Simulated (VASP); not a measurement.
# SiSb (P4/mmm) in VASP: further runs

The runs below take SiSb through single point, with PBE+D3(BJ).

Everything below comes from runs of VASP 6.6.1. Logs are shortened: lines on timing, memory, paths and dates and some standing lists are left out, and cuts for length are marked.

## Step 1: The cell of the first run

The structure is tetragonal, space group P4/mmm (No. 123). Conventional cell: a = 3.256 Å, b = 3.256 Å, c = 4.398 Å, α = 90.00°, β = 90.00°, γ = 90.00°. Si (site symmetry 4/mmm) has 8 Sb at 3.18 Å and 4 Si at 3.26 Å within 4.2 Å. Sb (site symmetry 4/mmm) has 8 Si at 3.18 Å and 4 Sb at 3.26 Å within 4.2 Å.

## Step 2: Single point, PBE+D3(BJ)

INCAR

```
SYSTEM = SiSb
PREC = Accurate
ENCUT = 500
EDIFF = 1E-6
ISMEAR = -1
SIGMA = 0.05
LREAL = .FALSE.
LASPH = .TRUE.
NELM = 120
ALGO = Normal
ISIF = 2
LWAVE = .FALSE.
LCHARG = .TRUE.
GGA = PE
IVDW = 12
LELF = .TRUE.
LVHAR = .TRUE.
NBANDS = 12
GGA_COMPAT = .FALSE.
```

KPOINTS

```
regular mesh
0
G
  6 6 5
  0 0 0
```

POSCAR

```
SiSb
1.0
    3.2562071125      0.0000000000      0.0000000000
    0.0000000000      3.2562071125      0.0000000000
    0.0000000000      0.0000000000      4.3976116692
Si Sb
1 1
Direct
    0.0000000000      0.0000000000      0.0000000000
    0.5000000000      0.5000000000      0.5000000000
```

Potentials or basis: VASP PAW PBE potentials, release 64 (Si, Sb).

Started as:

```console
cat potpaw_PBE.64/Si/POTCAR potpaw_PBE.64/Sb/POTCAR > POTCAR
mpirun -np 1 vasp_std > vasp.out
```

OUTCAR:

```text
SYSTEM = SiSb
   PREC = Accurate
   ENCUT = 500
   EDIFF = 1E-6
   ISMEAR = -1
   LREAL = .FALSE.
   LASPH = .TRUE.
   NELM = 120
   ISIF = 2
   GGA = PE
   IVDW = 12
 IVDW          = 12

 ion  position               nearest neighbor table
   1  0.000  0.000  0.000-   2 3.18   2 3.18   2 3.18   2 3.18   2 3.18   2 3.18   2 3.18   2 3.18

   2  0.500  0.500  0.500-   1 3.18   1 3.18   1 3.18   1 3.18   1 3.18   1 3.18   1 3.18   1 3.18

  LATTYP: Found a simple tetragonal cell.
 ALAT       =     3.2562071125
 C/A-ratio  =     1.3505319279

  Lattice vectors:

 A1 = (   3.2562071125,   0.0000000000,   0.0000000000)
 A2 = (   0.0000000000,   3.2562071125,   0.0000000000)
 A3 = (   0.0000000000,   0.0000000000,   4.3976116692)

Analysis of symmetry for initial positions (statically):
=====================================================================
 Subroutine PRICEL returns:
 Original cell was already a primitive cell.

 Routine SETGRP: Setting up the symmetry group for a
 simple tetragonal supercell.

 Subroutine GETGRP returns: Found 16 space group operations
 (whereof 16 operations were pure point group operations)
 out of a pool of 16 trial point group operations.

The static configuration has the point symmetry D_4h.

Analysis of symmetry for dynamics (positions and initial velocities):
=====================================================================
 Subroutine PRICEL returns:
 Original cell was already a primitive cell.

 Routine SETGRP: Setting up the symmetry group for a
 simple tetragonal supercell.

 Subroutine GETGRP returns: Found 16 space group operations
 (whereof 16 operations were pure point group operations)
 out of a pool of 16 trial point group operations.

The dynamic configuration has the point symmetry D_4h.

 Subroutine INISYM returns: Found 16 space group operations
 (whereof 16 operations are pure point group operations),
 and found     1 'primitive' translations

----------------------------------------------------------------------------------------

                                     Primitive cell

  volume of cell :      46.6274

  direct lattice vectors                    reciprocal lattice vectors
     3.256207112  0.000000000  0.000000000     0.307105772  0.000000000  0.000000000
     0.000000000  3.256207112  0.000000000     0.000000000  0.307105772  0.000000000
     0.000000000  0.000000000  4.397611669     0.000000000  0.000000000  0.227396158

  length of vectors
     3.256207112  3.256207112  4.397611669     0.307105772  0.307105772  0.227396158

  position of ions in fractional coordinates (direct lattice)
     0.000000000  0.000000000  0.000000000
     0.500000000  0.500000000  0.500000000

  ion indices of the primitive-cell ions
   primitive index   ion index
                 1           1
                 2           2

----------------------------------------------------------------------------------------

 KPOINTS: regular mesh

Automatic generation of k-mesh.
 Grid dimensions read from file:
 generate k-points for:    6    6    5

 Generating k-lattice:

  Cartesian coordinates                     Fractional coordinates (reciprocal lattice)
     0.051184295  0.000000000  0.000000000     0.166666667  0.000000000  0.000000000
     0.000000000  0.051184295  0.000000000     0.000000000  0.166666667  0.000000000
     0.000000000  0.000000000  0.045479232     0.000000000  0.000000000  0.200000000

  Length of vectors
     0.051184295  0.051184295  0.045479232

  Shift w.r.t. Gamma in fractional coordinates (k-lattice)
     0.000000000  0.000000000  0.000000000

 Subroutine IBZKPT returns following result:
 ===========================================

 Found     30 irreducible k-points:

 Following reciprocal coordinates:
            Coordinates               Weight
  0.000000  0.000000  0.000000      1.000000
  0.166667  0.000000  0.000000      4.000000
  0.333333  0.000000  0.000000      4.000000
  0.500000  0.000000  0.000000      2.000000
  0.166667  0.166667  0.000000      4.000000
  0.333333  0.166667  0.000000      8.000000
[... 16 lines left out ...]
  0.333333  0.000000  0.400000      8.000000
  0.500000  0.000000  0.400000      4.000000
 [... further k-points ...]
   k-points           NKPTS =     30   k-points in BZ     NKDIM =     30   number of bands    NBANDS=     12
   number of dos      NEDOS =    301   number of ions     NIONS =      2
   total plane-waves  NPLWV =  18432
   dimension x,y,z NGX =    24 NGY =   24 NGZ =   32
   dimension x,y,z NGXF=    48 NGYF=   48 NGZF=   64
   ions per type =               1   1
   NGX,Y,Z   is equivalent  to a cutoff of  12.25, 12.25, 12.10 a.u.
   NGXF,Y,Z  is equivalent  to a cutoff of  24.51, 24.51, 24.19 a.u.
 SYSTEM =  SiSb
   PREC   = accura    normal or accurate (medium, high low for compatibility)
   ISTART =      0    job   : 0-new  1-cont  2-samecut
   ICHARG =      2    charge: 1-file 2-atom 10-const
   ISPIN  =      1    spin polarized calculation?
   LNONCOLLINEAR =      F non collinear calculations
   LSORBIT =      F    spin-orbit coupling
   LASPH  =      T    aspherical Exc in radial PAW
   ENCUT  =  500.0 eV  36.75 Ry    6.06 a.u.   5.94  5.94  8.02*2*pi/ulx,y,z
   NELM   =    120;   NELMIN=  2; NELMDL= -5     # of ELM steps
   EDIFF  = 0.1E-05   stopping-criterion for ELM
   LREAL  =      F    real-space projection
   EDIFFG = 0.1E-04   stopping-criterion for IOM
   NSW    =      0    number of steps for IOM
   IBRION =     -1    ionic relax: 0-MD 1-quasi-New 2-CG
   NFREE  =      0    steps in history (QN), initial steepest desc. (CG)
   ISIF   =      2    stress and relaxation
   ISYM   =      2    0-nonsym 1-usesym 2-fastsym
   POTIM  = 0.5000    time-step for ionic-motion
   TEBEG  =    0.0;   TEEND  =   0.0 temperature during run
   PSTRESS=    0.0 pullay stress
   NELECT =       9.0000    total number of electrons
   NUPDOWN=      -1.0000    fix difference up-down
   EMIN   =  10.00;   EMAX   =-10.00  energy-range for DOS
   EFERMI =   0.00;   METHOD = LEGACY
   ISMEAR =    -1;   SIGMA  =   0.05  broadening in eV -4-tet -1-fermi 0-gaus
   EFERMI_NEDOS =   21; number of points for ismear=-14 and -15
   IALGO  =     38    algorithm
   IMIX   =      4    mixing-type and parameters
     AMIX     =   0.40;   BMIX     =  1.00
     AMIX_MAG =   1.60;   BMIX_MAG =  1.00
  volume/ion in A,a.u.               =      23.31       157.33
  Fermi-wavevector in a.u.,A,eV,Ry     =   0.946111  1.787890 12.178925  0.895126
  Thomas-Fermi vector in A             =   2.074077
   LORBIT       =      0    0 simple, 1 ext, 2 COOP (PROOUT), +10 PAW based schemes
   GGA     = PE    functional components
   LHFCALC =     F    Hartree Fock is set to
   AEXX    =    0.0000 exact exchange contribution
   IVDW    =    12    specifies the selected vdW correction
   LEPSILON=     F    determine dielectric tensor
   LRPA    =     F    only Hartree local field effects (RPA)
 non-spin polarized calculation
  energy-cutoff  :      500.00
  volume of cell :       46.63
 maximum number of plane-waves:      1204
 NGX is ok and might be reduce to    24
   NGX = 11   NGY = 11   NGZ = 17

 number of electron       8.9999999 magnetization

 Free energy of the ion-electron system (eV)
  ---------------------------------------------------
  ext. energy  EPLUGINS =         0.00000000
  ---------------------------------------------------
  free energy    TOTEN  =        -8.34707731 eV

  energy without entropy =       -8.34206998  energy(sigma->0) =       -8.34457365

 E-fermi :   7.7053     XC(G=0): -10.1286

 val. band max:        7.6188512796   @ k =   0.5000   0.1667   0.0000
 cond. band min:       7.7534756445   @ k =   0.5000   0.5000   0.2000
 fundamental gap:      0.1346243649
 Fermi energy:         7.7053252865

 k-point     1 :       0.0000    0.0000    0.0000
  band No.  band energies     occupation
      1      -4.9195      2.00000
      2       2.2236      2.00000
      3       3.4874      2.00000
      4       8.5913      0.00000
      5       8.5913      0.00000
      6      11.9716      0.00000
      7      12.2100      0.00000
      8      14.1595      0.00000
      9      14.2053      0.00000
     10      14.2053      0.00000
     11      17.8875      0.00000
     12      17.8875      0.00000

 k-point     2 :       0.1667    0.0000    0.0000
  band No.  band energies     occupation
      1      -4.5349      2.00000
      2       2.2386      2.00000
      3       3.8867      2.00000
      4       6.2087      2.00000
      5       8.9632      0.00000
      6      12.0560      0.00000
      7      12.4456      0.00000
      8      12.4568      0.00000
      9      14.1315      0.00000
     10      15.3859      0.00000
     11      17.6955      0.00000
     12      18.1717      0.00000

 k-point     3 :       0.3333    0.0000    0.0000
  band No.  band energies     occupation
      1      -3.4089      2.00000
      2       1.0571      2.00000
      3       5.0635      2.00000
      4       5.1389      2.00000
      5       9.0526      0.00000
      6       9.5834      0.00000
      7      10.0351      0.00000
      8      13.3280      0.00000
      9      13.4247      0.00000
     10      17.5936      0.00000
     11      18.6703      0.00000
     12      18.9890      0.00000
[... 286 lines left out ...]
 k-point    23 :       0.3333    0.0000    0.4000
  band No.  band energies     occupation
      1      -2.5310      2.00000
      2      -0.2198      2.00000
      3       3.3012      2.00000
      4       4.8366      2.00000
      5      10.9918      0.00000
      6      11.0361      0.00000
      7      12.0842      0.00000
      8      12.9509      0.00000
      9      15.0429      0.00000
     10      16.8162      0.00000
     11      17.5676      0.00000
     12      18.2165      0.00000

 k-point    24 :       0.5000    0.0000    0.4000
  band No.  band energies     occupation
      1      -1.5072      2.00000
      2       0.3971      2.00000
      3       2.3148      2.00000
      4       2.6985      2.00000
      5      11.9532      0.00000
      6      12.0968      0.00000
      7      12.1705      0.00000
      8      12.5111      0.00000
      9      16.1077      0.00000
     10      16.9624      0.00000
     11      16.9867      0.00000
     12      16.9978      0.00000

 [... further k-points ...]

------------------------ aborting loop because EDIFF is reached ----------------------------------------

 Edisp (eV)   -0.95137

 E8    (eV) :    -0.4180

  FORCE on cell =-STRESS in cart. coord.  units (eV):
  Direction    XX          YY          ZZ          XY          YZ          ZX
  --------------------------------------------------------------------------------------
  -------------------------------------------------------------------------------------
  Total       0.01326     0.01326     0.08164     0.00000     0.00000     0.00000
  in kB       0.45552     0.45552     2.80538     0.00000     0.00000     0.00000
  external pressure =        1.24 kB  Pullay stress =        0.00 kB

 VOLUME and BASIS-vectors are now :
 -----------------------------------------------------------------------------
  energy-cutoff  :      500.00
  volume of cell :       46.63
      direct lattice vectors                 reciprocal lattice vectors
     3.256207112  0.000000000  0.000000000     0.307105772  0.000000000  0.000000000
     0.000000000  3.256207112  0.000000000     0.000000000  0.307105772  0.000000000
     0.000000000  0.000000000  4.397611669     0.000000000  0.000000000  0.227396158

 POSITION                                       TOTAL-FORCE (eV/Angst)
 -----------------------------------------------------------------------------------
      0.00000      0.00000      0.00000         0.000000      0.000000      0.000000
      1.62810      1.62810      2.19881         0.000000      0.000000      0.000000
 -----------------------------------------------------------------------------------
    total drift:                               -0.000000      0.000000     -0.000000

  FREE ENERGIE OF THE ION-ELECTRON SYSTEM (eV)
  ---------------------------------------------------
  free  energy   TOTEN  =        -9.2984477166 eV

  energy  without entropy=       -9.2934403807  energy(sigma->0) =       -9.29594405
```

It took 13 s on 1 thread of Intel Xeon 8259CL, shared host; peak memory 0.16 GiB.

What came out:

| Quantity | Value |
| --- | --- |
| Free energy | -9.2984 eV |
| Pressure | 0.1 GPa |
| Band gap on the k mesh | zero (an odd number of electrons rules out a gap without spin polarisation) |
| Dispersion energy per atom | -0.476 eV |

Caveat: three body term missing; spin-orbit coupling is left out, which moves the levels of the heavy elements.

## Step 3: Single point, PBE+D3(BJ)

This run uses another cell than the first one, of 22.75 Å³/atom.

INCAR

```
SYSTEM = SiSb
PREC = Accurate ; ENCUT = 500
EDIFF = 1E-6 ; ISMEAR = -1
SIGMA = 0.05 ; LREAL = .False.
LASPH = .True. ; NELM = 120
ALGO = Normal ; ISIF = 2
LWAVE = .False. ; LCHARG = .False.
GGA = PE ; IVDW = 12
NBANDS = 12 ; GGA_COMPAT = .False.
```

KPOINTS

```
Automatic mesh
0
Gamma
  6 6 5
  0 0 0
```

POSCAR

```
SiSb
1.0
    3.2300000000      0.0000000000      0.0000000000
    0.0000000000      3.2300000000      0.0000000000
    0.0000000000      0.0000000000      4.3605000000
Si Sb
1 1
Direct
    0.0000000000      0.0000000000      0.0000000000
    0.5000000000      0.5000000000      0.5000000000
```

Potentials or basis: VASP PAW PBE potentials, release 64 (Si, Sb).

Started as:

```console
cat potpaw_PBE.64/Si/POTCAR potpaw_PBE.64/Sb/POTCAR > POTCAR
mpirun -np 1 vasp_std > vasp.out
```

OUTCAR:

```text
SYSTEM = SiSb
   PREC = Accurate
   ENCUT = 500
   EDIFF = 1E-6
   ISMEAR = -1
   LREAL = .False.
   LASPH = .True.
   NELM = 120
   ISIF = 2
   GGA = PE
   IVDW = 12
 IVDW          = 12

 ion  position               nearest neighbor table
   1  0.000  0.000  0.000-   2 3.16   2 3.16   2 3.16   2 3.16   2 3.16   2 3.16   2 3.16   2 3.16

   2  0.500  0.500  0.500-   1 3.16   1 3.16   1 3.16   1 3.16   1 3.16   1 3.16   1 3.16   1 3.16

  LATTYP: Found a simple tetragonal cell.
 ALAT       =     3.2300000000
 C/A-ratio  =     1.3500000000

  Lattice vectors:

[... 548 lines left out ...]

 Edisp (eV)   -0.90376

 E8    (eV) :    -0.3979

  FORCE on cell =-STRESS in cart. coord.  units (eV):
  Direction    XX          YY          ZZ          XY          YZ          ZX
  --------------------------------------------------------------------------------------
  -------------------------------------------------------------------------------------
  Total       1.02095     1.02095     1.21207     0.00000    -0.00000     0.00000
  in kB      35.95603    35.95603    42.68730     0.00000    -0.00000     0.00000
  external pressure =       38.20 kB  Pullay stress =        0.00 kB

 VOLUME and BASIS-vectors are now :
 -----------------------------------------------------------------------------
  energy-cutoff  :      500.00
  volume of cell :       45.49
      direct lattice vectors                 reciprocal lattice vectors
     3.230000000  0.000000000  0.000000000     0.309597523  0.000000000  0.000000000
     0.000000000  3.230000000  0.000000000     0.000000000  0.309597523  0.000000000
     0.000000000  0.000000000  4.360500000     0.000000000  0.000000000  0.229331499

 POSITION                                       TOTAL-FORCE (eV/Angst)
 -----------------------------------------------------------------------------------
      0.00000      0.00000      0.00000         0.000000      0.000000      0.000000
      1.61500      1.61500      2.18025         0.000000      0.000000      0.000000
 -----------------------------------------------------------------------------------
    total drift:                               -0.000000      0.000000     -0.000000

  FREE ENERGIE OF THE ION-ELECTRON SYSTEM (eV)
  ---------------------------------------------------
  free  energy   TOTEN  =        -9.2739779517 eV

  energy  without entropy=       -9.2690906443  energy(sigma->0) =       -9.27153430
```

stdout:

```text
POSCAR found type information on POSCAR SiSb
 POSCAR found :  2 types and       2 ions
 scaLAPACK will be used
 LDA part: xc-table for (Slater+PW92), standard interpolation
 POSCAR, INCAR and KPOINTS ok, starting setup
 FFT: planning ... GRIDC
 FFT: planning ... GRID_SOFT
 FFT: planning ... GRID
 WAVECAR not read
 entering main loop
```

It took 12 s on 1 thread of Intel Xeon 8259CL, shared host; peak memory 0.16 GiB.

What came out:

```yaml
Free_energy: -9.2740 eV
Pressure: 3.8 GPa
Band_gap_on_the_k_mesh: zero (an odd number of electrons rules out a gap without spin polarisation)
Dispersion_energy_per_atom: -0.452 eV
```

Stress tensor (GPa, compression positive):
```
3.60 0.00 0.00
0.00 3.60 0.00
0.00 0.00 4.27
```

Caveat: three body term missing; the cell stands under pressure; spin-orbit coupling is left out, which moves the levels of the heavy elements.

## Step 4: Single point, PBE+D3(BJ)

This run uses another cell than the first one, of 22.85 Å³/atom.

INCAR

```
ALGO = Normal
EDIFF = 1E-6
ENCUT = 500
GGA = PE
GGA_COMPAT = False
ISIF = 2
ISMEAR = -1
IVDW = 12
LASPH = True
LCHARG = False
LREAL = False
LWAVE = False
NBANDS = 12
NELM = 120
PREC = Accurate
SIGMA = 0.05
```

KPOINTS

```
k-points
0
Gamma
  6 6 5
```

POSCAR

```
SiSb
1.0
    3.2343527150      0.0000000000      0.0000000000
    0.0000000000      3.2343527150      0.0000000000
    0.0000000000      0.0000000000      4.3680966077
Si Sb
1 1
Direct
    0.0000000000      0.0000000000      0.0000000000
    0.5000000000      0.5000000000      0.5000000000
```

Started as:

```console
cat potpaw_PBE.64/Si/POTCAR potpaw_PBE.64/Sb/POTCAR > POTCAR
mpirun -np 1 vasp_std > vasp.out
```

It took 12 s on 1 thread of Intel Xeon 8259CL, shared host; peak memory 0.16 GiB.

Results (log left out):

* Free energy: -9.2794 eV
* Pressure: 4.6 GPa
* Band gap on the k mesh: zero (an odd number of electrons rules out a gap without spin polarisation)
* Dispersion energy per atom: -0.456 eV

Stress tensor (GPa, compression positive):
```
4.23 0.00 0.00
0.00 4.23 0.00
0.00 0.00 5.32
```

Levels at points of the mesh, in eV from the Fermi level:
```
           k point  band 2  band 3  band 4  band 5  band 6  band 7
(0.00, 0.00, 0.00)   -5.43   -4.29    0.92    0.92    4.30    4.50
(0.50, 0.00, 0.00)   -8.49   -1.36   -1.03   -0.83   -0.39    4.01
(0.50, 0.50, 0.00)   -5.42   -4.77   -4.77    1.36    1.40    1.75
```

Caveat: three body term missing; the cell stands under pressure; spin-orbit coupling is left out, which moves the levels of the heavy elements.

[end of part 1 of 2]
